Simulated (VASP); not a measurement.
Computed with PBE GGA with D4 dispersion, VASP's PBE PAW potentials (set 64) (plane waves; VASP 6.6.1).

VASP ran on this input.

### INCAR
```
SYSTEM = SnS2
PREC = Accurate
ENCUT = 520
EDIFF = 1E-7
NELM = 100
ALGO = Normal
LREAL = .FALSE.
LASPH = .TRUE.
ISMEAR = 0
SIGMA = 0.05
GGA = PE
IVDW = 13
LMAXMIX = 4
LWAVE = .FALSE.
LCHARG = .FALSE.
ISIF = 4
IBRION = 2
NSW = 30
EDIFFG = -0.01
```

POSCAR:
```
SnS2
1.0
  1.8343682873  -3.1772193539   0.0000000000
  1.8343682873   3.1772193539   0.0000000000
  0.0000000000   0.0000000000   5.7930461302
Sn S
1 2
Direct
  0.0000000000   0.0000000000   0.0000000000
  0.3333330000   0.6666670000   0.2548070585
  0.6666670000   0.3333330000   0.7451929415
```

**KPOINTS**
```
Regular mesh
0
Gamma
7 7 4
0 0 0
```

POTCAR, in this order: Sn_d S (PBE.64 set). Program: vasp_std.

Problem. What does the run give for the energy per atom (σ→0), dispersion energy?

Solution. 
```json
{
  "energy per atom (σ→0)": "-4.742 eV/atom",
  "dispersion_energy": "-1.075 eV"
}
```

File OSZICAR:
```
...
       N       E                     dE             d eps       ncg     rms          rms(c)
DAV:   1    -0.131494391252E+02   -0.56451E-04   -0.17158E-03  1113   0.319E-01    0.333E-02
DAV:   2    -0.131494108944E+02    0.28231E-04   -0.12083E-04  1413   0.128E-01    0.219E-02
DAV:   3    -0.131494023869E+02    0.85075E-05   -0.18294E-05  1274   0.504E-02    0.878E-03
DAV:   4    -0.131494009443E+02    0.14426E-05   -0.23290E-06  1382   0.190E-02    0.409E-03
DAV:   5    -0.131494008281E+02    0.11621E-06   -0.53856E-07  1346   0.825E-03    0.886E-04
DAV:   6    -0.131494008265E+02    0.16139E-08   -0.55630E-08   593   0.265E-03
   2 F= -.14224734E+02 E0= -.14224734E+02  d E =-.187758E-04
```

The compound is SnS2 in the 1T layered structure. This run relaxes it. Symmetry was kept, so distortions that lower it aren't found.
